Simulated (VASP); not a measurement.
A convergence study with VASP on GdN (rock salt): one setting is varied, all else stays as given below, so the limit is that of these other settings.

```
CELL_PARAMETERS angstrom
      0.00000     2.49000     2.49000
      2.49000     0.00000     2.49000
      2.49000     2.49000     0.00000
ATOMIC_POSITIONS crystal
  Gd 0.00000 0.00000 0.00000
  N  0.50000 0.50000 0.50000
```

All values below come from PBE GGA, VASP's PBE PAW potentials (set 64) (plane waves; VASP). The tightest run used: 700 eV cut-off, 14×14×14 Monkhorst-Pack mesh, Gaussian smearing of 0.050 eV, potentials Gd_3 N.

The 4f electrons are frozen in the core of the lanthanide potential, so 4f levels, which can set the real gap, and their magnetism are missing.

| setting | E (eV/atom) | pressure (GPa) | irreducible k-points |
|---|---|---|---|
| 2×2×2 mesh | -8.2086 | -1.63 | 2 |
| 3×3×3 mesh | -7.9667 | 2.22 | 4 |
| 4×4×4 mesh | -8.0859 | 0.00 | 10 |
| 5×5×5 mesh | -8.0708 | 0.43 | 10 |

**Question.** These are the cheaper rows. Estimate the results at 14×14×14 mesh, and how far the last row shown lies from them.

**Answer.** 
| quantity | tightest run | last row shown is off by |
|---|---|---|
| E (eV/atom) | -8.0853 | 0.0145 |
| pressure (GPa) | -0.05 | 0.47 |

The compound is GdN in the rock salt structure. The cell was not relaxed at this level.
